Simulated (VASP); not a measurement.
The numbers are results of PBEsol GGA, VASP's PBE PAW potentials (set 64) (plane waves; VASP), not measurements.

VASP ran on this input.

### POSCAR
```
NaNbO3
7.8874070
  0.4999999779   0.0000000000   0.0000000000
  0.0000000000   0.4999999779   0.0000000000
  0.0000000000   0.0000000000   0.4999999779
Na Nb O
1 1 3
Direct
  0.0000000000   0.0000000000   0.0000000000
  0.5000000000   0.5000000000   0.5000000000
  0.5000000000   0.5000000000   0.0000000000
  0.0000000000   0.5000000000   0.5000000000
  0.5000000000   0.0000000000   0.5000000000
```

### KPOINTS
```
kpoints
0
Gamma
  6 6 6
0 0 0
```

### INCAR
```
# general
SYSTEM =NaNbO3
PREC   =Accurate
ENCUT  =520   # plane-wave cut-off (eV)
LREAL  =.FALSE.   # projection in real space or not
LASPH  =.TRUE.   # aspherical one-centre terms

# electronic loop
EDIFF  =1E-7   # SCF stop (eV)
NELM   =100   # most electronic steps
ALGO   =Normal   # blocked Davidson
LMAXMIX=4

# smearing
ISMEAR =-5   # tetrahedra, Bloechl

# functional
GGA    =PS

# ions
ISIF   =2   # forces and stress, cell fixed

# output
LWAVE  =.FALSE.
LCHARG =.TRUE.
LORBIT =11
NEDOS  =601
```

POTCAR, in this order: Na_pv Nb_sv O (PBE.64 set). Program: vasp_std.

**Question.** What will the output report for the number of irreducible k-points (NKPTS), number of bands (NBANDS), largest plane-wave count, number of space-group operations, FFT grid (NGX, NGY, NGZ)?

**Answer.** 
```yaml
number of irreducible k-points (NKPTS): 20
number of bands (NBANDS): 23
largest_plane_wave_count: 1671
number_of_space_group_operations: 48
FFT grid (NGX, NGY, NGZ): 30 × 30 × 30
```

The structure comes from a computed database's NaNbO3 entry (Pm-3m); how it stands against other phases isn't given here. It was relaxed first.
